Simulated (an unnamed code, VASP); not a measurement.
# InP (InP(110)) in two plane-wave programs, part 2 of 2

Wanted: the spread between two codes on one cell, functional and k mesh. The cell is taken from a series of runs on this material, whose earlier steps may have relaxed, scaled, displaced or heated it; both programs get it as it stands.

VASP 6.6.1 and the unnamed code.

So far: Set-up; VASP: single point, PBE.

## (3) the unnamed code: single point, PBE

Level of this step: the unnamed code beside VASP: Kohn-Sham DFT, plane waves, PBE (unnamed code).

The unnamed code runs on its default PAW (the set named soft_2) files.

The same cell, functional, mesh and smearing now go to the unnamed code, which takes its cutoff from its data sets.

input.yaml reads:

```yaml
crystal:
  lattice:
    - [4.32661911, 0.0, 0.0]
    - [0.0, 6.11876343, 0.0]
    - [0.0, 0.0, 32.75615754]
  atoms:
    - { symbol: In, position: [0.0, 0.05754628, 0.25840512] }
    - { symbol: In, position: [0.5, 0.48869269, 0.30480258] }
    - { symbol: In, position: [0.0, 0.99346878, 0.37294988] }
    - { symbol: In, position: [0.5, 0.49326985, 0.43533466] }
    - { symbol: In, position: [0.0, 0.99691373, 0.5] }
    - { symbol: In, position: [0.5, 0.49326985, 0.56466534] }
    - { symbol: In, position: [0.0, 0.99346878, 0.62705012] }
    - { symbol: In, position: [0.5, 0.48869269, 0.69519742] }
    - { symbol: In, position: [0.0, 0.05754628, 0.74159488] }
    - { symbol: P, position: [0.0, 0.73355648, 0.30867093] }
    - { symbol: P, position: [0.5, 0.25927449, 0.23760461] }
    - { symbol: P, position: [0.0, 0.73878887, 0.43637658] }
    - { symbol: P, position: [0.5, 0.24086176, 0.37099321] }
    - { symbol: P, position: [0.0, 0.73878887, 0.56362342] }
    - { symbol: P, position: [0.5, 0.24216786, 0.5] }
    - { symbol: P, position: [0.0, 0.73355648, 0.69132907] }
    - { symbol: P, position: [0.5, 0.24086176, 0.62900679] }
    - { symbol: P, position: [0.5, 0.25927449, 0.76239539] }
hamiltonian:
  xc: pbe
  pseudopotentials: { kind: paw }
kpoints:
  mp_grid: { grid: [6, 4, 1] }
scf:
  occupations: { method: gaussian, width: 0.03 }
  n_extra_bands: 8
efield:
  axis: 3
  dipole_correction: true
  ramp_width: 0.04
output:
  forces: true
  eigenvalues: true
  write_density: true
  write_potential: true
  elf: true
  volumetric_format: npy
```

On the command line:

```console
$ dft run input.yaml --threads 8 --pin off --max-ram 18432MiB --backend cpu --events-out ev --progress --plain --runs-dir out
```

Numbers of over 12 decimals in the logs are rounded to 6 here.

The program printed:

```text
scf.n_extra_bands = 8 over 81 filled bands (N_el = 162.0): the run solves 89 bands
Engine: dft, aarch64-unknown-linux-gnu
Pseudopotentials: kind: paw
Pseudopotential: In, paw, valence charge 13, recommended cutoff 420 eV (normal), In.paw
Pseudopotential: P, paw, valence charge 5, recommended cutoff 420 eV (normal), P.paw
Functional definition: PBE
  parameter kappa = 0.804
  parameter beta = 0.066725
  exchange = pbe_x(kappa = kappa, mu = beta*pi^2/3)
  correlation = pbe_c(beta = beta)
Crystal: 18 atoms, lattice volume = 867.172 Å³
Basis set: ecut = 420 eV, 17003 PW (Γ), exchange–correlation on 60×90×450 points (8 copies of the dense FFT grid, shifted against one another)
Bands: 89, of which v1, the nominal top of the filled ones, is band 81 counted from 1 (80 counted from 0)
Symmetry: 2 space group operations
k-points: 12 of 24 (time reversal used)
Non-local potential: In, projectors of the file, l = 0: 2, l = 1: 2, l = 2: 2, l = 3: 2
Non-local potential: P, projectors of the file, l = 0: 2, l = 1: 2, l = 2: 2
PAW form: soft (Blöchl's): semilocal exchange-correlation on the pseudo side does not see the compensation charge
PAW one-centre angular grid: In, 590 points (default); XC on 64 Gauss nodes
PAW one-centre angular grid: P, 110 points (default); XC on 64 Gauss nodes
Initial density: superposition of atomic densities (neutral atoms: chi_scale 0, normalization atom), corrected by the library's trained network
Initial wavefunctions: pseudopotential atomic-orbital guess
Functional: x = pbe(κ = 0.804, μ = 0.219515), c = pbe(β = 0.066725)
SCF iter   1: F=—  HF=-57183.921619 eV  |F-HF|=—  |Δ(HF+E_count)|=         —  Δρ=1.57e-3  dr2=8.56e-2  ethr=1.77e-3  p=-0.000 e·Å  D=-1.02e-15 V/Å  ΔV_dip=0.00 eV  dr2_dipole=1.10e-10  V_vac-E_F(+/−)=4.94/4.94 eV  ⟨swp⟩=8.3  Hψ=5152  notcnv=0
efield: sawtooth ramp at fractional position 0.9800 (placed from the atoms, in the widest stretch of the axis that holds none; the zero of the levels goes with the place), width 0.0400; the density the first Hamiltonian is built on has a dipole p = -0.000 e·Å; the dipole correction subtracts the counter field D = -1.02e-15 V/Å, which shifts the + side's vacuum level by +0.00 eV against the − side's; the planar-averaged density in the ramp window peaks in size at 8.5e-6 e/Å³
preconditioner: auto → Resta (q_TF=auto, 2.063 Å⁻¹)  ε∞=2.8  [insulator: Δε(μ)=0.661 eV  Ē_g=11.912 eV  σ=0.030 eV  W_gap=1.00  n_scr=138 (ndim 8)  ℏωp=16.0 eV  f_vac=0.411  D(μ)=0.00/eV (n_scr^D=0)  ε∞_Penn≈2.8  vacuum switching on, ρ_ref=1.0e-2 e/Å³]
SCF iter   2: F=—  HF=-57183.915487 eV  |F-HF|=—  |Δ(HF+E_count)|=   6.13e-3  Δρ=9.05e-4  dr2=5.80e-2  ethr=5.29e-5  p=-0.000 e·Å  D=-1.79e-6 V/Å  ΔV_dip=0.00 eV  dr2_dipole=6.90e-9  V_vac-E_F(+/−)=5.09/5.09 eV  ⟨swp⟩=3.7  Hψ=2434  notcnv=0  defer=25
SCF iter   3: F=—  HF=-57183.910618 eV  |F-HF|=—  |Δ(HF+E_count)|=   4.87e-3  Δρ=5.00e-4  dr2=5.13e-3  ethr=3.58e-5  p=-0.000 e·Å  D=-5.59e-6 V/Å  ΔV_dip=0.00 eV  dr2_dipole=3.84e-9  V_vac-E_F(+/−)=4.96/4.96 eV  ⟨swp⟩=3.1  Hψ=1343  notcnv=0  defer=25
SCF iter   4: F=—  HF=-57183.911437 eV  |F-HF|=—  |Δ(HF+E_count)|=   8.19e-4  Δρ=1.84e-4  dr2=6.81e-4  ethr=3.17e-6  p=0.000 e·Å  D=6.55e-6 V/Å  ΔV_dip=-0.00 eV  dr2_dipole=1.34e-8  V_vac-E_F(+/−)=4.95/4.95 eV  ⟨swp⟩=2.0  Hψ=1316  notcnv=0  defer=25
SCF iter   5: F=—  HF=-57183.911706 eV  |F-HF|=—  |Δ(HF+E_count)|=   2.70e-4  Δρ=7.98e-5  dr2=1.79e-4  ethr=4.21e-7  p=-0.000 e·Å  D=-1.34e-5 V/Å  ΔV_dip=0.00 eV  dr2_dipole=5.85e-8  V_vac-E_F(+/−)=4.94/4.94 eV  ⟨swp⟩=2.0  Hψ=1462  notcnv=0  defer=25
SCF iter   6: F=—  HF=-57183.911756 eV  |F-HF|=—  |Δ(HF+E_count)|=   4.93e-5  Δρ=2.93e-5  dr2=1.41e-5  ethr=1.10e-7  p=0.000 e·Å  D=1.77e-5 V/Å  ΔV_dip=-0.00 eV  dr2_dipole=1.13e-7  V_vac-E_F(+/−)=4.94/4.94 eV  ⟨swp⟩=2.0  Hψ=1344  notcnv=0  defer=25
SCF iter   7: F=—  HF=-57183.911558 eV  |F-HF|=—  |Δ(HF+E_count)|=   1.98e-4  Δρ=1.05e-5  dr2=2.04e-6  ethr=8.73e-9  p=-0.000 e·Å  D=-4.83e-5 V/Å  ΔV_dip=0.00 eV  dr2_dipole=8.33e-7  V_vac-E_F(+/−)=4.94/4.94 eV  ⟨swp⟩=2.7  Hψ=2130  notcnv=0  defer=25
SCF iter   8: F=—  HF=-57183.911560 eV  |F-HF|=—  |Δ(HF+E_count)|=   2.65e-6  Δρ=5.81e-6  dr2=3.67e-6  ethr=1.26e-9  p=0.001 e·Å  D=1.07e-4 V/Å  ΔV_dip=-0.00 eV  dr2_dipole=4.01e-6  V_vac-E_F(+/−)=4.94/4.94 eV  ⟨swp⟩=2.2  Hψ=1604  notcnv=0  defer=25  recentre
SCF iter   9: F=-57183.911560 eV  HF=-57183.911560 eV  |F-HF|=2.92e-8  |Δ(HF+E_count)|=   4.15e-7  Δρ=2.27e-6  dr2=8.21e-8  ethr=6.17e-11  p=-0.000 e·Å  D=-8.90e-6 V/Å  ΔV_dip=0.00 eV  dr2_dipole=2.92e-8  V_vac-E_F(+/−)=4.94/4.94 eV  ⟨swp⟩=17.2  Hψ=10101  notcnv=0
SCF 1 converged in 9 iterations: F = -57183.911560 eV  dr2 = 8.21e-8
  greatest PAW one-centre occupation: 0.982 electrons in one spin orbital (limit 2), on the In atom at site 8 (counted from 0), in its partial waves of l = 2
WARN: The output density's exchange-correlation potential varies sharply where the density is thin. Do not read a vacuum level from v_tot or v_xc, or from such a field of the output density. On a cell that repeats whose density bears no net charge and no dipole along the vacuum's axis use v_es (v_loc + v_h of the components); under efield.dipole_correction with no amplitude use v_es + v_field, which holds any externa [...]
SCF converged after 9 iterations
Free energy (F): -57183.911560 eV
Harris-Foulkes:  -57183.911560 eV  (|F-HF|=2.92e-8)
Internal energy: -57183.911560 eV  (E = F + TS)
E sigma→0 (E₀):  -57183.911560 eV
Fermi energy:    1.427701 eV
Dipole field:    D = 0.000102 V/Å  (p = 0.000487 e·Å, saw-weighted, corrected)
Work function:   Φ+ = 4.9384 eV   Φ− = 4.9418 eV
Levels:          The Fermi level and band energies are counted from a zero that moves with the ramp; work functions are not
--- Per-component energies (eV) ---
  E_band       = -1378.801013
  E_kinetic    = 2792.459112
  E_local      = -105412.688573  (includes V_loc(G=0)·N_el)
  E_nonlocal   = 3609.461332
  E_hartree    = 50928.927528
  E_xc         = -2476.669108
  E_vxc        = -1421.262775  (∫ρ·V_xc dr)
  E_paw        = -42522.425399  (= ΣΔE_a)
  E_vpaw       = -2804.635666  (= ΣTr[D̂ρ^β])
  E_aug_tail   = 0.000256  (compensation charges beyond the density's cutoff)
  E_efield     = 0.000000  (sawtooth field / dipole correction)
  E_vefield    = 0.000000  (∫n·V_field dr)
  E_ewald      = 35897.023292
  E_smearing   = -0.000000  (= −TS)
  E_closure    = 0.000000  (closes the sum)
  Σ components = -57183.911560   (vs F -57183.911560, Δ=0.00e0)
--- Forces (eV/Å), atoms counted from 1 ---
  atom   1  In     0.00000000     0.02266423     0.01480041
  atom   2  In     0.00000000     0.02099314     0.02632796
  atom   3  In     0.00000000    -0.01435791     0.00110434
  atom   4  In     0.00000000    -0.02006555     0.00211672
  atom   5  In     0.00000000    -0.04210255     0.00005680
  atom   6  In     0.00000000    -0.02005353    -0.00201104
  atom   7  In     0.00000000    -0.01434069    -0.00102346
  atom   8  In     0.00000000     0.02101503    -0.02627515
  atom   9  In     0.00000000     0.02269181    -0.01478579
  atom  10  P      0.00000000     0.03852055    -0.03249136
  atom  11  P      0.00000000    -0.04575211     0.15385341
  atom  12  P      0.00000000     0.02113528     0.00558063
  atom  13  P      0.00000000     0.00559900     0.02547412
  atom  14  P      0.00000000     0.02113337    -0.00569886
  atom  15  P      0.00000000    -0.01542404    -0.00006628
  atom  16  P      0.00000000     0.03851356     0.03242731
  atom  17  P      0.00000000     0.00559280    -0.02557202
  atom  18  P      0.00000000    -0.04574620    -0.15386809
  max |Σ_I F_I| component: 5.04e-5 eV/Å
--- Band table (eV; the first three rows and the last of 12) ---
  k-point 0: bands = [... 77 lower, 0.9771, 1.0027, 1.0553, 1.0693, 1.7861, 2.4066, 2.8558, 3.0036, ... 4 higher]
  k-point 1: bands = [... 77 lower, 0.6519, 0.6563, 0.8314, 0.8860, 2.5712, 2.6158, 2.7696, 2.7940, ... 4 higher]
  k-point 2: bands = [... 77 lower, 0.2699, 0.3080, 0.5683, 0.5686, 2.3830, 2.4290, 2.7109, 2.7550, ... 4 higher]
  k-point 11: bands = [... 77 lower, 0.1798, 0.2747, 0.5421, 0.6988, 2.4764, 2.8996, 2.9208, 3.6805, ... 4 higher]
```

Elapsed: 39 s, on 8 threads of Arm Neoverse N1, shared host; peak memory 3.1 GiB.

Reading the cycles: dr2 is the Hartree energy of the density residual (eV), the measure of convergence; HF is the Harris–Foulkes estimate of the energy, which meets the free energy F at convergence.

## (4) Differences

Known differences besides the potentials themselves: the cutoff is 420 eV in the unnamed code and 520 eV in VASP; VASP leaves aspherical gradient terms in its spheres out (LASPH is not set), the unnamed code keeps them. Total energies have different zeros and are not compared.

Compared:

```tsv
quantity	unnamed code	VASP	difference
gap on the k mesh (eV)	0.717	0.713	+0.004
```

Forces on 8 of the 18 atoms, those with the largest forces and the largest differences (eV/Å; atoms numbered as in POSCAR):

```tsv
atom	unnamed code x, y, z	VASP x, y, z
In2	0.000, 0.021, 0.026	0.000, 0.020, 0.027
In3	0.000, -0.014, 0.001	0.000, -0.014, 0.000
In5	0.000, -0.042, 0.000	0.000, -0.042, 0.000
In8	0.000, 0.021, -0.026	0.000, 0.020, -0.027
P10	0.000, 0.039, -0.032	0.000, 0.038, -0.032
P11	0.000, -0.046, 0.154	0.000, -0.046, 0.155
P16	0.000, 0.039, 0.032	0.000, 0.038, 0.032
P18	0.000, -0.046, -0.154	0.000, -0.046, -0.155
```

The forces differ by 0.4 meV/Å r.m.s., which is 1.1 % of the r.m.s. force of 0.04 eV/Å (both taken over all components). A gap on the mesh is an upper bound, since the band edges may lie between its points.

## (5) Other set-ups

Further runs change the set-up of one program: the unnamed code's method, potentials or start, or VASP's data sets, cutoff or form of LDA. The table gives the unnamed code less VASP for each quantity, since a change that brings one quantity closer may part another.

```tsv
run	r.m.s. force difference (meV/Å)	gap on the k mesh (eV)
as above	0.38	0.0040
VASP with the data sets In_d and P_h and a cutoff of 630 eV	0.99	0.0015
```

## (6) Outcome

```json
{
 "r.m.s. force difference (single point, PBE)": "0.38 meV/Å"
}
```

**Reading.** The r.m.s. force difference is 0.38 meV/Å (single point, PBE), within the 12 meV/Å picked in this series as the mark of a large difference. Single point, PBE, VASP with the data sets In_d and P_h and a cutoff of 630 eV: r.m.s. force difference goes from 0.38 to 0.99 meV/Å; the difference in gap on the k mesh goes from 0.0040 to 0.0015 eV. Such differences can come from data sets, numerical settings and the points named under the comparisons, not from the functional's error against experiment.

[Lines on the potential files, build, host, timing and source positions are cut from VASP's logs without a mark.]

[Logs are printed without paths, hosts, clocks, repeated set-up lines and the standing remarks that a program may print on its own settings, such as how far it seeks lower states.]

[Hosts, paths, dates, database ids (printed as entryN), source tags and the programs' standing remarks are cut or masked in the printed files.]
